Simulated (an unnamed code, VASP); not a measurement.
**InP in two plane-wave programs**

Wanted: the spread between two codes on one cell, functional and k mesh. The cell is generated by rule, not measured, and may not be a known phase. The structure shown is the end of the unnamed-code relaxation below.

Method: plane waves, with VASP 6.6.1 beside it; single point at PBE, in the unnamed code.

The structure was built from a prototype and need not be the compound's stable phase.

## (1) Set-up

It takes space group R3m (No. 160, trigonal). Conventional cell: a = 4.398 Å, b = 4.398 Å, c = 10.085 Å, α = 90.00°, β = 90.00°, γ = 120.00°. Nearest to In lie 4 P at 2.59 to 2.65 Å. Nearest to P lie 4 In at 2.59 to 2.65 Å. Farther neighbours are not listed.

## (2) the unnamed code: relaxation, PBE

The unnamed code runs on its default PAW (the set named soft_2) files.

This run makes the geometry at which the two programs are then compared.

The input, input.yaml:

```yaml
crystal:
  lattice:
    - [4.398, 0.0, 0.0]
    - [-2.199, 3.8087797258, 0.0]
    - [0.0, 0.0, 10.0081396602]
  atoms:
    - { symbol: In, position: [0.0, 0.0, 0.0] }
    - { symbol: P, position: [0.0, 0.0, 0.25] }
    - { symbol: In, position: [0.3333333333, 0.6666666667, 0.3333333333] }
    - { symbol: P, position: [0.3333333333, 0.6666666667, 0.5833333333] }
    - { symbol: In, position: [0.6666666667, 0.3333333333, 0.6666666667] }
    - { symbol: P, position: [0.6666666667, 0.3333333333, 0.9166666667] }
kpoints:
  mp_grid: { grid: [6, 6, 4] }
scf:
  occupations: { method: fixed }
  max_iter: 120
hamiltonian:
  xc: pbe
output: {}
relax:
  f_tol: 0.01
  max_steps: 40
  cell: { fix: [a, b, angles] }
```

Command:

```console
dft run input.yaml --threads 4 --pin off --max-ram 10240MiB --backend cpu --events-out ev --progress --plain --runs-dir out
```

Numbers of over 12 decimals in the logs are rounded to 6 here.

The log of the run:

```text
Engine: dft, aarch64-unknown-linux-gnu
Pseudopotentials: kind: paw
Pseudopotential: In, paw, valence charge 13, recommended cutoff 420 eV (normal), In.paw
Pseudopotential: P, paw, valence charge 5, recommended cutoff 420 eV (normal), P.paw
Functional definition: PBE
  parameter kappa = 0.804
  parameter beta = 0.066725
  exchange = pbe_x(kappa = kappa, mu = beta*pi^2/3)
  correlation = pbe_c(beta = beta)
Crystal: 6 atoms, lattice volume = 167.646 Å³
Basis set: ecut = 420 eV, 3327 PW (Γ), exchange–correlation on 60×60×144 points (8 copies of the dense FFT grid, shifted against one another)
Bands: 33, of which v1, the nominal top of the filled ones, is band 27 counted from 1 (26 counted from 0)
Symmetry: 18 space group operations
Space group: R3m (ITA 160), of the structure as read, at distance tolerance 5.5e-5 Å
k-points: 24 of 144 (time reversal used)
Non-local potential: In, projectors of the file, l = 0: 2, l = 1: 2, l = 2: 2, l = 3: 2
Non-local potential: P, projectors of the file, l = 0: 2, l = 1: 2, l = 2: 2
PAW form: soft (Blöchl's): semilocal exchange-correlation on the pseudo side does not see the compensation charge
PAW one-centre angular grid: In, 590 points (default); XC on 64 Gauss nodes
PAW one-centre angular grid: P, 110 points (default); XC on 64 Gauss nodes
Initial density: superposition of atomic densities (neutral atoms: chi_scale 0, normalization atom), corrected by the library's trained network
Initial wavefunctions: pseudopotential atomic-orbital guess
Functional: x = pbe(κ = 0.804, μ = 0.219515), c = pbe(β = 0.066725)
SCF iter   1: F=—  HF=-19061.730232 eV  |F-HF|=—  |Δ(HF+E_count)|=         —  Δρ=1.73e-3  dr2=1.08e-2  ethr=1.77e-3  ⟨swp⟩=5.2  Hψ=3196  notcnv=0  defer=72
preconditioner: auto → Resta (q_TF=auto, 2.259 Å⁻¹)  ε∞=3.7  [insulator: Δε(μ)=0.246 eV  Ē_g=12.927 eV  n_scr=36 (ndim 8)  ℏωp=21.1 eV  f_vac=0.040  ε∞_Penn≈3.7]
SCF iter   2: F=—  HF=-19061.723262 eV  |F-HF|=—  |Δ(HF+E_count)|=   6.97e-3  Δρ=9.25e-4  dr2=2.30e-3  ethr=2.00e-5  ⟨swp⟩=3.0  Hψ=1749  notcnv=0  defer=93
SCF iter   3: F=—  HF=-19061.723364 eV  |F-HF|=—  |Δ(HF+E_count)|=   1.02e-4  Δρ=3.40e-4  dr2=2.89e-4  ethr=4.26e-6  ⟨swp⟩=3.0  Hψ=1492  notcnv=0  defer=65
automatic band count: iteration 3 solves 32 bands in place of 33: the levels show a gap, and the empty bands left out lie too high to hold charge; the band table lists the bands solved (type scf.n_extra_bands for more)
SCF iter   4: F=—  HF=-19061.723539 eV  |F-HF|=—  |Δ(HF+E_count)|=   1.75e-4  Δρ=1.46e-4  dr2=5.53e-5  ethr=5.36e-7  ⟨swp⟩=2.0  Hψ=987  notcnv=0  defer=65
SCF iter   5: F=—  HF=-19061.723627 eV  |F-HF|=—  |Δ(HF+E_count)|=   8.79e-5  Δρ=2.86e-5  dr2=1.52e-6  ethr=1.02e-7  ⟨swp⟩=2.0  Hψ=1056  notcnv=0  defer=64
SCF iter   6: F=-19061.723631 eV  HF=-19061.723631 eV  |F-HF|=1.09e-7  |Δ(HF+E_count)|=   3.17e-6  Δρ=4.19e-6  dr2=3.78e-8  ethr=1.85e-10  ⟨swp⟩=4.0  Hψ=3498  notcnv=0
SCF 1 converged in 6 iterations: F = -19061.723631 eV  dr2 = 3.78e-8
  greatest PAW one-centre occupation: 0.982 electrons in one spin orbital (limit 2), on the In atom at site 4 (counted from 0), in its partial waves of l = 2
relax step   1: F+E_penalty+E_count = -19061.72363068 eV  Δ(F+E_penalty+E_count) = +0.000e0 eV  max|allowed force component| = 5.966e-1 eV/Å  Δτ_max = 0.0000 Å  P = -2.322 GPa  Ω = 167.646 Å³  fix = [a, b, alpha, beta, gamma]  reactions: a -5.042, b -5.042 GPa  (6 SCF iters, dr2 threshold 1.00e-7 eV, accepted)
[...]
relax step   2: F+E_penalty+E_count = -19061.78719911 eV  Δ(F+E_penalty+E_count) = -6.357e-2 eV  max|allowed force component| = 4.650e-2 eV/Å  Δτ_max = 0.0413 Å  P = -2.783 GPa  Ω = 167.569 Å³  energy of the carried Pulay correction = +1.508e-5 eV  fix = [a, b, alpha, beta, gamma]  reactions: a -4.469, b -4.469 GPa  (5 SCF iters, dr2 threshold 6.00e-7 eV, accepted)
[...]
relax step   3: F+E_penalty+E_count = -19061.79058519 eV  Δ(F+E_penalty+E_count) = -3.386e-3 eV  max|allowed force component| = 6.813e-4 eV/Å  Δτ_max = 0.0094 Å  P = -3.163 GPa  Ω = 169.126 Å³  energy of the carried Pulay correction = -2.883e-4 eV  fix = [a, b, alpha, beta, gamma]  reactions: a -4.692, b -4.692 GPa  (5 SCF iters, dr2 threshold 6.00e-7 eV, accepted)
[...]
relax step   4: F+E_penalty+E_count = -19061.79068110 eV  Δ(F+E_penalty+E_count) = -9.591e-5 eV  max|allowed force component| = 1.053e-3 eV/Å  Δτ_max = 0.0007 Å  P = -3.116 GPa  Ω = 168.942 Å³  energy of the carried Pulay correction = -2.527e-4 eV  fix = [a, b, alpha, beta, gamma]  reactions: a -4.672, b -4.672 GPa  (4 SCF iters, dr2 threshold 2.82e-8 eV, accepted)
[...]
relax step   5: F+E_penalty+E_count = -19061.79092519 eV  Δ(F+E_penalty+E_count) = -2.441e-4 eV  max|allowed force component| = 1.096e-3 eV/Å  Δτ_max = 0.0000 Å  P = -3.116 GPa  Ω = 168.942 Å³  fix = [a, b, alpha, beta, gamma]  reactions: a -4.672, b -4.672 GPa  stress off target by 4.66e-3 GPa on what of the cell is left free  SCF on the basis re-selected at this cell (its energy is not comparable with the rows above)  (5 SCF iters)
basis re-selected at this cell: Δ(F+E_penalty+E_count) = -2.441e-4 eV, ΔP = -0.000 GPa vs the last step (what re-selecting the basis moved, of the pressure what is left beyond the Pulay correction that the steps carried, after the strain that the cell walked since its last selection, with what the two solves' SCF thresholds leave and, on support functions, any second-order correction that the steps lacked; it is no m [...]
SCF converged after 5 iterations
Free energy (F): -19061.790925 eV
Harris-Foulkes:  -19061.790925 eV  (|F-HF|=2.91e-11)
Internal energy: -19061.790925 eV  (E = F + TS)
E sigma→0 (E₀):  -19061.790925 eV
Fermi energy:    5.610264 eV
--- Per-component energies (eV) ---
  E_band       = -215.883666
  E_kinetic    = 931.110998
  E_local      = -4395.747721  (includes V_loc(G=0)·N_el)
  E_nonlocal   = 1203.238043
  E_hartree    = 1727.733134
  E_xc         = -825.545366
  E_vxc        = -473.854837  (∫ρ·V_xc dr)
  E_paw        = -14174.901944  (= ΣΔE_a)
  E_vpaw       = -936.096448  (= ΣTr[D̂ρ^β])
  E_aug_tail   = 0.000086  (compensation charges beyond the density's cutoff)
  E_ewald      = -3527.678156
  E_smearing   = -0.000000  (= −TS)
  E_closure    = -0.000000  (closes the sum)
  Σ components = -19061.790925   (vs F -19061.790925, Δ=0.00e0)
--- Forces (eV/Å), atoms counted from 1 ---
  atom   1  In    -0.00000000    -0.00000000     0.00109591
  atom   2  P      0.00000000     0.00000000    -0.00109582
  atom   3  In    -0.00000000    -0.00000000     0.00109591
  atom   4  P      0.00000000     0.00000000    -0.00109582
  atom   5  In     0.00000000    -0.00000000     0.00109591
  atom   6  P      0.00000000     0.00000000    -0.00109582
  max |Σ_I F_I| component: 2.88e-7 eV/Å
--- Stress (GPa, compression-positive) ---
       -4.672132       0.000000       0.000000
        0.000000      -4.672132      -0.000000
        0.000000      -0.000000      -0.004661
  P = ⅓ Tr σ = -3.1163 GPa (-31.163 kbar)
--- Relaxed structure (4 steps of the walk, 4 accepted, 1 SCFs on fresh bases) ---
  F+E_penalty+E_count = -19061.79092519 eV   max|allowed force component| = 1.096e-3 eV/Å   (the final SCF, on the basis selected at the relaxed cell)
  cell:  # Å, volume = 168.9422 Å³
    - [4.398000, 0, 0]
    - [-2.199000, 3.808780, 0]
    - [0, 0, 10.085494]
  atoms:
    - { symbol: In, position: [-8.217715615894703e-19, 0, -0.00325269] }
    - { symbol: P, position: [8.217715615894701e-19, 0, 0.253253] }
    - { symbol: In, position: [0.333333, 0.666667, 0.330081] }
    - { symbol: P, position: [0.333333, 0.666667, 0.586586] }
    - { symbol: In, position: [0.666667, 0.333333, 0.663414] }
    - { symbol: P, position: [0.666667, 0.333333, 0.919919] }
```

Elapsed: 14 s, on 4 threads of Arm Neoverse V1, shared host; peak memory 0.45 GiB.

## (3) VASP: single point, PBE

The same cell, functional and mesh now go to VASP, with its own data sets and cutoff.

Lines of VASP's logs that name or quote its potential files are left out.

The input, INCAR:

```
SYSTEM = InP
PREC = Accurate
ENCUT = 400
EDIFF = 1E-06
NELM = 100
ISMEAR = 0
SIGMA = 0.01
LREAL = .FALSE.
ALGO = Normal
GGA = PE
NBANDS = 33
LORBIT = 11
LWAVE = .FALSE.
LCHARG = .FALSE.
KPAR = 2
ISIF = 2
```

The input, POSCAR:

```
InP
1.0
    4.3980000000      0.0000000000      0.0000000000
   -2.1990000000      3.8087797258      0.0000000000
    0.0000000000      0.0000000000     10.0854943013
In P
3 3
Direct
    0.0000000000      0.0000000000      0.9967473095
    0.3333333333      0.6666666667      0.3300806428
    0.6666666667      0.3333333333      0.6634139761
    0.0000000000      0.0000000000      0.2532526905
    0.3333333333      0.6666666667      0.5865860239
    0.6666666667      0.3333333333      0.9199193572
```

The input, KPOINTS:

```
Automatic mesh
0
Gamma
6 6 4
0 0 0
```

Potentials, in the order of the species: In_d and P (PBE family, release 64).

Command:

```console
mpirun -np 2 vasp_std
```

The log of the run:

```text
[banner, memory and clock lines left out]
running    2 mpi-ranks, on    1 nodes
 distrk:  each k-point on    1 cores,    2 groups
 distr:  one band on    1 cores,    1 groups

 POSCAR found type information on POSCAR InP
 POSCAR found :  2 types and       6 ions
 LDA part: xc-table for (Slater+PW92), standard interpolation
 POSCAR, INCAR and KPOINTS ok, starting setup
 FFT: planning ... GRIDC
 FFT: planning ... GRID_SOFT
 FFT: planning ... GRID
 WAVECAR not read
 entering main loop
       N       E                     dE             d eps       ncg     rms          rms(c)
DAV:   1     0.443717917778E+03    0.44372E+03   -0.21033E+04  1584   0.149E+03
DAV:   2     0.242981533096E+02   -0.41942E+03   -0.41249E+03  1636   0.399E+02
DAV:   3    -0.239216620535E+02   -0.48220E+02   -0.47578E+02  2014   0.159E+02
DAV:   4    -0.260348549289E+02   -0.21132E+01   -0.21081E+01  1911   0.356E+01
DAV:   5    -0.261476296462E+02   -0.11277E+00   -0.11275E+00  2560   0.701E+00    0.841E+00
DAV:   6    -0.250231036794E+02    0.11245E+01   -0.27607E+00  2142   0.168E+01    0.489E+00
DAV:   7    -0.249911818629E+02    0.31922E-01   -0.91141E-01  2437   0.430E+00    0.184E+00
DAV:   8    -0.249866115162E+02    0.45703E-02   -0.10942E-01  2141   0.300E+00    0.699E-01
DAV:   9    -0.249881606946E+02   -0.15492E-02   -0.19533E-02  2277   0.160E+00    0.205E-01
DAV:  10    -0.249881171775E+02    0.43517E-04   -0.27305E-03  2371   0.563E-01    0.119E-01
DAV:  11    -0.249884445946E+02   -0.32742E-03   -0.91446E-04  2070   0.169E-01    0.866E-02
DAV:  12    -0.249884419958E+02    0.25988E-05   -0.49289E-05  2036   0.484E-02    0.275E-02
DAV:  13    -0.249884601704E+02   -0.18175E-04   -0.37964E-05  1734   0.226E-02    0.153E-02
DAV:  14    -0.249884570959E+02    0.30745E-05   -0.87445E-06  1925   0.149E-02    0.744E-03
DAV:  15    -0.249884574384E+02   -0.34249E-06   -0.11144E-06  1204   0.795E-03
   1 F= -.24988457E+02 E0= -.24988457E+02  d E =-.181241E-28
```

Parts of OUTCAR (step 3):

```text
ion  position               nearest neighbor table
   1  0.000  0.000  0.997-   4 2.59   6 2.65   6 2.65   6 2.65
   2  0.333  0.667  0.330-   5 2.59   4 2.65   4 2.65   4 2.65
   3  0.667  0.333  0.663-   6 2.59   5 2.65   5 2.65   5 2.65
   4  0.000  0.000  0.253-   1 2.59   2 2.65   2 2.65   2 2.65
   5  0.333  0.667  0.587-   2 2.59   3 2.65   3 2.65   3 2.65
   6  0.667  0.333  0.920-   3 2.59   1 2.65   1 2.65   1 2.65

  LATTYP: Found a hexagonal cell.
 ALAT       =     4.3980000000
 C/A-ratio  =     2.2932001595

 Subroutine GETGRP returns: Found  6 space group operations
 (whereof  6 operations were pure point group operations)

The static configuration has the point symmetry C_3v.

 Found     24 irreducible k-points:

   k-points           NKPTS =     24   k-points in BZ     NKDIM =     24   number of bands    NBANDS=     33

   dimension x,y,z NGX =    30 NGY =   30 NGZ =   70
   dimension x,y,z NGXF=    60 NGYF=   60 NGZF=  140

   ENCUT  =  400.0 eV  29.40 Ry    5.42 a.u.   7.17  7.17 16.45*2*pi/ulx,y,z

   NELECT =      54.0000    total number of electrons

 k-points in reciprocal lattice and weights: Automatic mesh
   0.00000000  0.00000000  0.00000000       0.007
   0.16666667  0.00000000  0.00000000       0.042
   0.33333333 -0.00000000  0.00000000       0.042
   0.50000000 -0.00000000  0.00000000       0.021
   0.16666667  0.16666667  0.00000000       0.042
   0.33333333  0.16666667  0.00000000       0.083
   0.33333333  0.33333333  0.00000000       0.014
   0.00000000  0.00000000  0.25000000       0.014
   0.16666667  0.00000000  0.25000000       0.042
[...]
0.33333333  0.16666667  0.50000000       0.083
   0.33333333  0.33333333  0.50000000       0.014

 average (electrostatic) potential at core
       1 -96.7016       2 -96.7016       3 -96.7016       4 -83.8134       5 -83.8135
       6 -83.8135

 E-fermi :   4.0627

 k-point     1 :       0.0000    0.0000    0.0000
  band No.  band energies     occupation
    ...
     23       3.1955      2.00000
     24       3.1955      2.00000
     25       3.9466      2.00000
     26       3.9466      2.00000
     27       3.9879      2.00000
     28       4.3074      0.00000
     29       4.9877      0.00000
     30       4.9877      0.00000
     31       7.9184      0.00000
     32       7.9184      0.00000
    ...

 k-point     2 :       0.1667    0.0000    0.0000
  band No.  band energies     occupation
    ...
     23       2.4886      2.00000
     24       2.6677      2.00000
     25       3.2126      2.00000
     26       3.6022      2.00000
     27       3.8873      2.00000
     28       5.6265      0.00000
     29       6.0390      0.00000
     30       6.0648      0.00000
     31       7.9767      0.00000
     32       8.0528      0.00000
    ...

 k-point     3 :       0.3333   -0.0000    0.0000
  band No.  band energies     occupation
    ...
     23       2.1109      2.00000
     24       2.1635      2.00000
     25       2.9174      2.00000
     26       3.0629      2.00000
     27       3.1002      2.00000
     28       6.0077      0.00000
     29       6.2373      0.00000
     30       6.5429      0.00000
     31       7.1081      0.00000
     32       8.5508      0.00000
    ...

  Total       -4.9732483     -4.9732483     -0.0322325      0.0000000     -0.0000000      0.0000000
  in kB      -47.1641986    -47.1641986     -0.3056799      0.0000000     -0.0000000      0.0000000
  external PRESSURE =     -31.5446924 kB  Pullay stress =       0.0000000 kB

  energy-cutoff  :      400.00
  volume of cell :      168.94
      direct lattice vectors                 reciprocal lattice vectors
     4.398000000  0.000000000  0.000000000     0.227376080  0.131275641  0.000000000
    -2.199000000  3.808779726  0.000000000     0.000000000  0.262551282  0.000000000
     0.000000000  0.000000000 10.085494301     0.000000000  0.000000000  0.099152304

 POSITION                                       TOTAL-FORCE (eV/Angst)
 -----------------------------------------------------------------------------------
      0.00000      0.00000     10.05269         0.000000     -0.000000      0.002290
     -0.00000      2.53919      3.32903        -0.000000      0.000000      0.002290
      2.19900      1.26959      6.69086        -0.000000      0.000000      0.002290
      0.00000      0.00000      2.55418        -0.000000     -0.000000     -0.002290
     -0.00000      2.53919      5.91601         0.000000      0.000000     -0.002290
      2.19900      1.26959      9.27784         0.000000      0.000000     -0.002290
 -----------------------------------------------------------------------------------
    total drift:                                0.000001     -0.000001     -0.000915

  FREE ENERGIE OF THE ION-ELECTRON SYSTEM (eV)
  ---------------------------------------------------
  free  energy   TOTEN  =       -24.9884574384 eV

  energy  without entropy=      -24.9884574384  energy(sigma->0) =      -24.98845744

 total charge
# of ion       s       p       d       tot
------------------------------------------
    1        0.828   0.655   9.885  11.367
    2        0.828   0.655   9.885  11.367
    3        0.828   0.655   9.885  11.367
    4        1.042   1.430   0.000   2.472
    5        1.042   1.430   0.000   2.472
    6        1.042   1.430   0.000   2.472
--------------------------------------------------
tot          5.609   6.255  29.655  41.518

[... 3 further parts left out ...]
```

The gap is read on the k-mesh alone, so it is an upper bound where the band edges lie off the mesh.

## (4) Side by side

Known differences besides the PAW data sets themselves: fixed occupations in the unnamed code, narrow Gaussian smearing in VASP; the cutoff is 420 eV in the unnamed code and 400 eV in VASP; VASP leaves aspherical gradient terms in its spheres out (LASPH is not set), the unnamed code keeps them; the unnamed code's pressure holds a Pulay correction, VASP's none. Total energies have different zeros and are not compared.

Both answers:

| quantity | unnamed code | VASP | difference |
| --- | --- | --- | --- |
| pressure (GPa) | -3.12 | -3.15 | +0.04 |
| gap on the k mesh (eV) | 0.315 | 0.320 | -0.004 |

## (5) Results

| Property | Result |
| --- | --- |
| difference in gap on the k mesh (single point, PBE) | -0.0045 eV |

In words: The difference in gap on the k mesh is -0.0045 eV (single point, PBE), within the 0.08 eV picked in this series as the mark of a large difference. How closely two codes agree says nothing of how well the functional describes the real material.

[Lines on the potential files, build, host, timing and source positions are cut from VASP's logs without a mark.]

[Logs are printed without paths, hosts, clocks, repeated set-up lines and the standing remarks that a program may print on its own settings, such as how far it seeks lower states.]

[Hosts, paths, dates, database ids (printed as entryN), source tags and the programs' standing remarks are cut or masked in the printed files.]
